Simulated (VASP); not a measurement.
# Li27Cl in VASP: single point with PBE+D3(BJ)

Aim: the single point of Li27Cl with PBE+D3(BJ).

All numbers are computed with VASP 6.6.1; they aren't measurements. Logs are shortened: lines on timing, memory, paths and dates and some standing lists are left out, and cuts for length are marked.

## Step 1: The cell of the first run

The cell holds a slab with vacuum, 28 atoms: a = 10.470 Å, b = 9.067 Å, c = 17.936 Å, α = 90.00°, β = 90.00°, γ = 54.74°.

## Step 2: Single point, PBE+D3(BJ)

Input file INCAR:

```
SYSTEM = Li27Cl
PREC = Accurate
ENCUT = 520
EDIFF = 1E-7
ISMEAR = -1
SIGMA = 0.1
LREAL = Auto
LASPH = .True.
NELM = 80
ALGO = Normal
ISIF = 2
LWAVE = .False.
LCHARG = .False.
GGA = PE
IVDW = 12
NBANDS = 64
```

Input file KPOINTS:

```
Automatic mesh
0
Gamma
  2 2 1
  0 0 0
```

Input file POSCAR:

```
Li27Cl
1.0
   10.4700000000      0.0000000000      0.0000000000
    5.2350000000      7.4034080000      0.0000000000
    0.0000000000      0.0000000000     17.9356050000
Li Cl
27 1
Direct
    0.0000000000      0.0000000000      0.0557550191
    0.3333333333      0.0000000000      0.0557550191
    0.6666666667      0.0000000000      0.0557550191
    0.0000001801      0.3333329731      0.0557550191
    0.3333335134      0.3333329731      0.0557550191
    0.6666668468      0.3333329731      0.0557550191
    0.0000003602      0.6666659463      0.0557550191
    0.3333336935      0.6666659463      0.0557550191
    0.6666670269      0.6666659463      0.0557550191
   -0.1056295591      0.2725771699      0.1791631785
    0.1743549435      0.3657504760      0.1776466420
    0.5575640229      0.3087497001      0.1848167374
   -0.1822998451      0.7056885153      0.1985715007
    0.2309392262      0.6075580327      0.1773455649
    0.5848052318      0.5912682375      0.1983540561
   -0.1508940986      0.9742810338      0.1646222695
    0.2172483851      0.9542902404      0.2035448484
    0.5025498601      0.9944609293      0.2015822717
    0.0175308181     -0.0007158865      0.3459543182
    0.1989504175      0.1824430046      0.3248677700
    0.7294511240     -0.0519490483      0.3379813505
   -0.0985265232      0.4953529510      0.3512956491
    0.4414205173      0.2833289750      0.3015008415
    0.7550319795      0.2988758691      0.3171512754
    0.0784114499      0.6686785329      0.3123563437
    0.3295403112      0.6762966461      0.2975255086
    0.5493820579      0.7948366482      0.3278227860
   -0.0109593780      0.2391871419      0.4080208055
```

Potentials or basis: VASP PAW PBE potentials, release 64 (Li_sv, Cl).

Started as:

```console
$ cat potpaw_PBE.64/Li_sv/POTCAR potpaw_PBE.64/Cl/POTCAR > POTCAR
$ mpirun -np 1 vasp_std > vasp.out
```

OUTCAR:

```text
SYSTEM = Li27Cl
   PREC = Accurate
   ENCUT = 520
   EDIFF = 1E-7
   ISMEAR = -1
   LREAL = Auto
   LASPH = .True.
   NELM = 80
   ISIF = 2
   GGA = PE
   IVDW = 12
 IVDW          = 12

 ion  position               nearest neighbor table
   1  0.000  0.000  0.056-
   2  0.333  0.000  0.056-
   3  0.667  0.000  0.056-
   4  0.000  0.333  0.056-
   5  0.333  0.333  0.056-
   6  0.667  0.333  0.056-
   7  0.000  0.667  0.056-
   8  0.333  0.667  0.056-
   9  0.667  0.667  0.056-
  10  0.894  0.273  0.179-
  11  0.174  0.366  0.178-  14 2.58
  12  0.558  0.309  0.185-  23 2.50
  13  0.818  0.706  0.199-
  14  0.231  0.608  0.177-  11 2.58
  15  0.585  0.591  0.198-
  16  0.849  0.974  0.165-
  17  0.217  0.954  0.204-
  18  0.503  0.994  0.202-
  19  0.018  0.999  0.346-  28 2.30  24 2.56
  20  0.199  0.182  0.325-  28 2.45
  21  0.729  0.948  0.338-
  22  0.901  0.495  0.351-  28 2.19
  23  0.441  0.283  0.302-  12 2.50
  24  0.755  0.299  0.317-  19 2.56
  25  0.078  0.669  0.312-
  26  0.330  0.676  0.298-
  27  0.549  0.795  0.328-
  28  0.989  0.239  0.408-  22 2.19  19 2.30  20 2.45

  LATTYP: Found a base centered orthorhombic cell.
 ALAT       =    10.4700000000
 B/A-ratio  =     1.4142135626
 C/A-ratio  =     1.7130472779

  Lattice vectors:

 A1 = (   5.2350000000,  -7.4034080000,   0.0000000000)
 A2 = (   5.2350000000,   7.4034080000,   0.0000000000)
 A3 = (   0.0000000000,   0.0000000000,  17.9356050000)

Analysis of symmetry for initial positions (statically):
=====================================================================
 Subroutine PRICEL returns:
 Original cell was already a primitive cell.

 Routine SETGRP: Setting up the symmetry group for a
 base centered orthorhombic supercell.

 Subroutine GETGRP returns: Found  1 space group operations
 (whereof  1 operations were pure point group operations)
 out of a pool of  8 trial point group operations.

The static configuration has the point symmetry C_1 .

Analysis of symmetry for dynamics (positions and initial velocities):
=====================================================================
 Subroutine PRICEL returns:
 Original cell was already a primitive cell.

 Routine SETGRP: Setting up the symmetry group for a
 base centered orthorhombic supercell.

 Subroutine GETGRP returns: Found  1 space group operations
 (whereof  1 operations were pure point group operations)
 out of a pool of  8 trial point group operations.

The dynamic configuration has the point symmetry C_1 .

 Subroutine INISYM returns: Found  1 space group operations
 (whereof  1 operations are pure point group operations),
 and found     1 'primitive' translations

----------------------------------------------------------------------------------------

                                     Primitive cell

  volume of cell :    1390.2548

  direct lattice vectors                    reciprocal lattice vectors
    10.470000000  0.000000000  0.000000000     0.095510984 -0.067536464  0.000000000
     5.235000000  7.403408000  0.000000000     0.000000000  0.135072929  0.000000000
     0.000000000  0.000000000 17.935605000     0.000000000  0.000000000  0.055755019

  length of vectors
    10.470000000  9.067285978 17.935605000     0.116976588  0.135072929  0.055755019

  position of ions in fractional coordinates (direct lattice)
     0.000000000  0.000000000  0.055755019
     0.333333333  0.000000000  0.055755019
     0.666666667  0.000000000  0.055755019
     0.000000180  0.333332973  0.055755019
     0.333333513  0.333332973  0.055755019
     0.666666847  0.333332973  0.055755019
[... 20 lines left out ...]
     0.549382058  0.794836648  0.327822786
     0.989040622  0.239187142  0.408020806

  ion indices of the primitive-cell ions
   primitive index   ion index
                 1           1
                 2           2
                 3           3
                 4           4
                 5           5
                 6           6
[... 20 lines left out ...]
                27          27
                28          28

----------------------------------------------------------------------------------------

 KPOINTS: Automatic mesh

Automatic generation of k-mesh.
 Grid dimensions read from file:
 generate k-points for:    2    2    1

 Generating k-lattice:

  Cartesian coordinates                     Fractional coordinates (reciprocal lattice)
     0.047755492 -0.033768232  0.000000000     0.500000000  0.000000000  0.000000000
     0.000000000  0.067536464  0.000000000     0.000000000  0.500000000  0.000000000
     0.000000000  0.000000000  0.055755019     0.000000000  0.000000000  1.000000000

  Length of vectors
     0.058488294  0.067536464  0.055755019

  Shift w.r.t. Gamma in fractional coordinates (k-lattice)
     0.000000000  0.000000000  0.000000000

 Subroutine IBZKPT returns following result:
 ===========================================

 Found      4 irreducible k-points:

 Following reciprocal coordinates:
            Coordinates               Weight
  0.000000  0.000000  0.000000      1.000000
  0.500000  0.000000  0.000000      1.000000
  0.500000  0.500000  0.000000      1.000000
  0.000000  0.500000  0.000000      1.000000
   k-points           NKPTS =      4   k-points in BZ     NKDIM =      4   number of bands    NBANDS=     64
   number of dos      NEDOS =    301   number of ions     NIONS =     28
   total plane-waves  NPLWV = 784000
   dimension x,y,z NGX =    80 NGY =   70 NGZ =  140
   dimension x,y,z NGXF=   160 NGYF=  140 NGZF=  280
   ions per type =              27   1
   NGX,Y,Z   is equivalent  to a cutoff of  12.70, 12.83, 12.98 a.u.
   NGXF,Y,Z  is equivalent  to a cutoff of  25.41, 25.67, 25.95 a.u.
 SYSTEM =  Li27Cl
   PREC   = accura    normal or accurate (medium, high low for compatibility)
   ISTART =      0    job   : 0-new  1-cont  2-samecut
   ICHARG =      2    charge: 1-file 2-atom 10-const
   ISPIN  =      1    spin polarized calculation?
   LNONCOLLINEAR =      F non collinear calculations
   LSORBIT =      F    spin-orbit coupling
   LASPH  =      T    aspherical Exc in radial PAW
   ENCUT  =  520.0 eV  38.22 Ry    6.18 a.u.  19.47 16.86 33.35*2*pi/ulx,y,z
   NELM   =     80;   NELMIN=  2; NELMDL= -5     # of ELM steps
   EDIFF  = 0.1E-06   stopping-criterion for ELM
   LREAL  =      T    real-space projection
   EDIFFG = 0.1E-05   stopping-criterion for IOM
   NSW    =      0    number of steps for IOM
   IBRION =     -1    ionic relax: 0-MD 1-quasi-New 2-CG
   NFREE  =      0    steps in history (QN), initial steepest desc. (CG)
   ISIF   =      2    stress and relaxation
   ISYM   =      2    0-nonsym 1-usesym 2-fastsym
   POTIM  = 0.5000    time-step for ionic-motion
   TEBEG  =    0.0;   TEEND  =   0.0 temperature during run
   PSTRESS=    0.0 pullay stress
   NELECT =      88.0000    total number of electrons
   NUPDOWN=      -1.0000    fix difference up-down
   EMIN   =  10.00;   EMAX   =-10.00  energy-range for DOS
   EFERMI =   0.00;   METHOD = LEGACY
   ISMEAR =    -1;   SIGMA  =   0.10  broadening in eV -4-tet -1-fermi 0-gaus
   EFERMI_NEDOS =   21; number of points for ismear=-14 and -15
   IALGO  =     38    algorithm
   IMIX   =      4    mixing-type and parameters
     AMIX     =   0.40;   BMIX     =  1.00
     AMIX_MAG =   1.60;   BMIX_MAG =  1.00
  volume/ion in A,a.u.               =      49.65       335.07
  Fermi-wavevector in a.u.,A,eV,Ry     =   0.652436  1.232924  5.791620  0.425672
  Thomas-Fermi vector in A             =   1.722355
   LORBIT       =      0    0 simple, 1 ext, 2 COOP (PROOUT), +10 PAW based schemes
   GGA     = PE    functional components
   LHFCALC =     F    Hartree Fock is set to
   AEXX    =    0.0000 exact exchange contribution
   IVDW    =    12    specifies the selected vdW correction
   LEPSILON=     F    determine dielectric tensor
   LRPA    =     F    only Hartree local field effects (RPA)
 non-spin polarized calculation
  energy-cutoff  :      520.00
  volume of cell :     1390.25
 maximum number of plane-waves:     37499
 NGX is ok and might be reduce to    80
   NGX = 39   NGY = 33   NGZ = 67

 number of electron      87.9999979 magnetization

 Free energy of the ion-electron system (eV)
  ---------------------------------------------------
  ext. energy  EPLUGINS =         0.00000000
  ---------------------------------------------------
  free energy    TOTEN  =       -50.91013056 eV

  energy without entropy =      -50.35904071  energy(sigma->0) =      -50.63458563

 E-fermi :  -1.4906     XC(G=0):  -3.8245

 val. band max:       -1.4922423835   @ k =   0.0000   0.5000   0.0000
 cond. band min:      -1.4497025336   @ k =   0.5000   0.0000   0.0000
 fundamental gap:      0.0425398499
 Fermi energy:        -1.4905793555

 k-point     1 :       0.0000    0.0000    0.0000
  band No.  band energies     occupation
      1     -48.9144      2.00000
      2     -48.8891      2.00000
      3     -48.7599      2.00000
      4     -48.7519      2.00000
      5     -48.6583      2.00000
      6     -48.6259      2.00000
[... 48 lines left out ...]
     55       0.2303      0.00000
     56       0.3659      0.00000

 k-point     2 :       0.5000    0.0000    0.0000
  band No.  band energies     occupation
      1     -48.9144      2.00000
      2     -48.8891      2.00000
      3     -48.7599      2.00000
      4     -48.7519      2.00000
      5     -48.6583      2.00000
      6     -48.6257      2.00000
[... 48 lines left out ...]
     55      -0.2298      0.00001
     56       0.1502      0.00000

 k-point     3 :       0.5000    0.5000    0.0000
  band No.  band energies     occupation
      1     -48.9144      2.00000
      2     -48.8891      2.00000
      3     -48.7599      2.00000
      4     -48.7519      2.00000
      5     -48.6583      2.00000
      6     -48.6259      2.00000
[... 48 lines left out ...]
     55      -0.1784      0.00000
     56      -0.0059      0.00000

 k-point     4 :       0.0000    0.5000    0.0000
  band No.  band energies     occupation
      1     -48.9144      2.00000
      2     -48.8891      2.00000
      3     -48.7599      2.00000
      4     -48.7519      2.00000
      5     -48.6583      2.00000
      6     -48.6257      2.00000
[... 48 lines left out ...]
     55      -0.3092      0.00001
     56      -0.1867      0.00000
 [bands above 56 left out]

------------------------ aborting loop because EDIFF is reached ----------------------------------------

 Edisp (eV)   -3.29443

 E8    (eV) :    -1.4271

  FORCE on cell =-STRESS in cart. coord.  units (eV):
  Direction    XX          YY          ZZ          XY          YZ          ZX
  --------------------------------------------------------------------------------------
  -------------------------------------------------------------------------------------
  Total      -5.62393    -2.54257    -1.44892     1.05271    -0.17788    -2.09609
  in kB      -6.48121    -2.93015    -1.66979     1.21318    -0.20499    -2.41561
  external pressure =       -3.69 kB  Pullay stress =        0.00 kB

 VOLUME and BASIS-vectors are now :
 -----------------------------------------------------------------------------
  energy-cutoff  :      520.00
  volume of cell :     1390.25
      direct lattice vectors                 reciprocal lattice vectors
    10.470000000  0.000000000  0.000000000     0.095510984 -0.067536464  0.000000000
     5.235000000  7.403408000  0.000000000     0.000000000  0.135072929  0.000000000
     0.000000000  0.000000000 17.935605000     0.000000000  0.000000000  0.055755019

 POSITION                                       TOTAL-FORCE (eV/Angst)
 -----------------------------------------------------------------------------------
      0.00000      0.00000      1.00000         0.165486     -0.032247     -0.116179
      3.49000      0.00000      1.00000        -0.028751      0.026015      0.177466
      6.98000      0.00000      1.00000        -0.202889      0.034325     -0.044441
      1.74500      2.46780      1.00000         0.106484      0.029828     -0.070146
      5.23500      2.46780      1.00000         0.186099     -0.083016     -0.095921
      8.72500      2.46780      1.00000         0.093630     -0.013582     -0.094053
[... 20 lines left out ...]
      9.91300      5.88450      5.87970        -0.129479      0.027343      0.026930
     11.60740      1.77080      7.31810        -0.153196     -0.192671     -0.045853
 -----------------------------------------------------------------------------------
    total drift:                                0.002617      0.003815      0.016018

  FREE ENERGIE OF THE ION-ELECTRON SYSTEM (eV)
  ---------------------------------------------------
  free  energy   TOTEN  =       -54.2045652639 eV

  energy  without entropy=      -53.6534754142  energy(sigma->0) =      -53.92902034
```

Run time: 13 min. Hardware: 1 thread of Intel Xeon Platinum 8559C (Emerald Rapids), shared host; peak memory 1.3 GiB.

Results:

```yaml
Free_energy: -54.2046 eV
Largest_force: 0.808 eV/Å
Band_gap_on_the_k_mesh: zero (bands 44 and 45 overlap by 0.16 eV)
Dispersion_energy_per_atom: -0.118 eV
```

Forces in eV/Å, atoms in the order of the input:
```
Li   0.165 -0.032 -0.116
Li  -0.029  0.026  0.177
Li  -0.203  0.034 -0.044
Li   0.106  0.030 -0.070
Li   0.186 -0.083 -0.096
Li   0.094 -0.014 -0.094
Li  -0.002 -0.007  0.042
Li   0.167  0.017  0.011
Li   0.031  0.036  0.124
Li   0.085  0.059  0.051
Li  -0.366 -0.225  0.321
Li  -0.051 -0.100 -0.165
Li  -0.050 -0.469  0.084
Li  -0.064  0.273 -0.119
Li  -0.078  0.164 -0.160
Li   0.337  0.038  0.733
Li   0.041  0.034 -0.364
Li  -0.098  0.236 -0.240
Li   0.295 -0.120 -0.010
Li   0.016 -0.165  0.025
Li   0.177 -0.048 -0.195
Li  -0.008  0.436 -0.305
Li  -0.291  0.154  0.225
Li  -0.259  0.364  0.076
Li  -0.417 -0.241 -0.166
Li   0.497 -0.232  0.295
Li  -0.129  0.027  0.027
Cl  -0.153 -0.193 -0.046
```

Levels at points of the mesh, in eV from the Fermi level:
| k point | band 40 | band 41 | band 42 | band 43 | band 44 | band 45 | band 46 | band 47 | band 48 | band 49 |
| --- | --- | --- | --- | --- | --- | --- | --- | --- | --- | --- |
| (0.00, 0.00, 0.00) | -0.75 | -0.70 | -0.63 | -0.54 | -0.41 | -0.16 | 0.11 | 0.44 | 0.76 | 0.88 |
| (0.50, 0.00, 0.00) | -0.71 | -0.63 | -0.20 | -0.13 | -0.08 | 0.04 | 0.13 | 0.24 | 0.28 | 0.45 |
| (0.50, 0.50, 0.00) | -0.73 | -0.67 | -0.17 | -0.07 | -0.02 | 0.10 | 0.14 | 0.21 | 0.31 | 0.33 |
| (0.00, 0.50, 0.00) | -0.37 | -0.21 | -0.19 | -0.05 | 0.00 | 0.13 | 0.43 | 0.44 | 0.58 | 0.60 |

Caveat: the k points lie up to 0.37 Å⁻¹ apart; the cutoff is under 1.25 times the usual one of these potentials, so pressure, stress and relaxed cells hold a basis-set (Pulay) error; there is no dipole correction, which matters where the two faces differ.

The gap in the log of VASP goes by the Fermi energy; the results here count the filled bands.